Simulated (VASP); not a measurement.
Calculation: LDA (Ceperley-Alder, Perdew-Zunger), VASP's LDA PAW potentials (set 64) (plane waves; VASP).

VASP ran on this input.

**KPOINTS**
```
Automatic mesh
0
Gamma
14 14 14
0 0 0
```

### INCAR
```
SYSTEM = Ag
PREC = Accurate
ENCUT = 400
EDIFF = 1E-8
NELM = 100
ALGO = Normal
LREAL = .FALSE.
LASPH = .TRUE.
ISMEAR = 1
SIGMA = 0.1
LMAXMIX = 4
LWAVE = .FALSE.
LCHARG = .FALSE.
IBRION = 1
ISIF = 2
NSW = 30
EDIFFG = -0.001
```

**POSCAR**
```
Ag
1
    0.0000000000     1.9991932096     1.9991932096
    1.9991932096    -0.0000000000     1.9991932096
    1.9991932096     1.9991932096     0.0000000000
Ag
1
Direct
  0.0000000000   0.0000000000   0.0000000000
```

POTCAR, in this order: Ag (LDA.64 set). Program: vasp_std.

What VASP printed:

File OSZICAR:
```
       N       E                     dE             d eps       ncg     rms          rms(c)
DAV:   1     0.335331550787E+02    0.33533E+02   -0.50002E+03  2032   0.890E+02
DAV:   2    -0.384170874941E+01   -0.37375E+02   -0.35800E+02  1913   0.183E+02
DAV:   3    -0.411288444640E+01   -0.27118E+00   -0.27113E+00  2176   0.185E+01
DAV:   4    -0.411347958605E+01   -0.59514E-03   -0.59513E-03  2129   0.814E-01
DAV:   5    -0.411348346586E+01   -0.38798E-05   -0.38799E-05  2071   0.587E-02    0.653E+00
DAV:   6    -0.380099927167E+01    0.31248E+00   -0.14502E+00  1904   0.130E+01    0.397E+00
DAV:   7    -0.378714297320E+01    0.13856E-01   -0.13207E-02  1995   0.117E+00    0.215E+00
DAV:   8    -0.378199518309E+01    0.51478E-02   -0.95143E-04  1914   0.323E-01    0.775E-02
DAV:   9    -0.378200748368E+01   -0.12301E-04   -0.85004E-06  2202   0.245E-02    0.913E-03
DAV:  10    -0.378200769469E+01   -0.21101E-06   -0.19429E-06  2049   0.132E-02    0.451E-03
DAV:  11    -0.378200768111E+01    0.13581E-07   -0.50720E-08  2055   0.229E-03    0.541E-04
DAV:  12    -0.378200768094E+01    0.16303E-09   -0.11127E-09  1032   0.387E-04
   1 F= -.37820077E+01 E0= -.37820601E+01  d E =-.378201E+01
```

### OUTCAR
```
------------------------ aborting loop because EDIFF is reached ----------------------------------------
  FORCE on cell =-STRESS in cart. coord.  units (eV):
  Direction    XX          YY          ZZ          XY          YZ          ZX
  --------------------------------------------------------------------------------------
  Total       -0.0017206     -0.0017206     -0.0017206     -0.0000000     -0.0000000      0.0000000
  in kB       -0.1725005     -0.1725005     -0.1725005     -0.0000000     -0.0000000      0.0000000
  external PRESSURE =      -0.1725005 kB  Pullay stress =       0.0000000 kB
  volume of cell :       15.98
      direct lattice vectors                 reciprocal lattice vectors
     0.000000000  1.999193210  1.999193210    -0.250100889  0.250100889  0.250100889
     1.999193210  0.000000000  1.999193210     0.250100889 -0.250100889  0.250100889
     1.999193210  1.999193210  0.000000000     0.250100889  0.250100889 -0.250100889
 POSITION                                       TOTAL-FORCE (eV/Angst)
 -----------------------------------------------------------------------------------
      0.00000      0.00000      0.00000        -0.000000      0.000000      0.000000
 -----------------------------------------------------------------------------------
    total drift:                                0.000000     -0.000000      0.000000
  FREE ENERGIE OF THE ION-ELECTRON SYSTEM (eV)
  ---------------------------------------------------
  free  energy   TOTEN  =        -3.7820076809 eV

  energy  without entropy=       -3.7821649438  energy(sigma->0) =       -3.78206010

 reached required accuracy - stopping structural energy minimisation
```
(Selected blocks of OUTCAR.)

**OUTCAR**
```
 val. band max:        8.8837325463   @ k =   0.5000   0.2857   0.1429

 cond. band min:       9.1070522429   @ k =   0.5000   0.2143   0.0714


 Fermi energy:         9.0497241596

 k-point     1 :       0.0000    0.0000    0.0000
  band No.  band energies     occupation
      1       0.7740      2.00000
      2       4.0706      2.00000
      3       4.0706      2.00000
      4       4.0706      2.00000
      5       5.2524      2.00000
      6       5.2524      2.00000
      7      25.2324      0.00000
      8      29.1260      0.00000
      9      29.1260      0.00000

 k-point     2 :       0.0714    0.0000    0.0000
  band No.  band energies     occupation
      1       0.9418      2.00000
      2       4.0282      2.00000
      3       4.1194      2.00000
      4       4.1194      2.00000
      5       5.2331      2.00000
      6       5.2331      2.00000
      7      25.2963      0.00000
      8      27.8812      0.00000
      9      29.2300      0.00000

 k-point     3 :       0.1429    0.0000    0.0000
  band No.  band energies     occupation
      1       1.4112      2.00000
      2       3.9496      2.00000
      3       4.2325      2.00000
      4       4.2325      2.00000
      5       5.2097      2.00000
      6       5.2097      2.00000
      7      24.6095      0.00000
      8      26.3502      0.00000
      9      29.4714      0.00000

 k-point     4 :       0.2143    0.0000    0.0000
  band No.  band energies     occupation
      1       2.0167      2.00000
      2       4.0323      2.00000
      3       4.3054      2.00000
      4       4.3054      2.00000
      5       5.2857      2.00000
      6       5.2857      2.00000
      7      22.1057      0.00000
      8      26.1255      0.00000
      9      29.6026      0.00000

 k-point     5 :       0.2857    0.0000    0.0000
  band No.  band energies     occupation
      1       2.3636      2.00000
      2       4.2625      2.00000
      3       4.2625      2.00000
...
```

The compound is Ag in the fcc structure. It was relaxed first, which changed the volume by -7 %. The start is the result of an earlier pass.
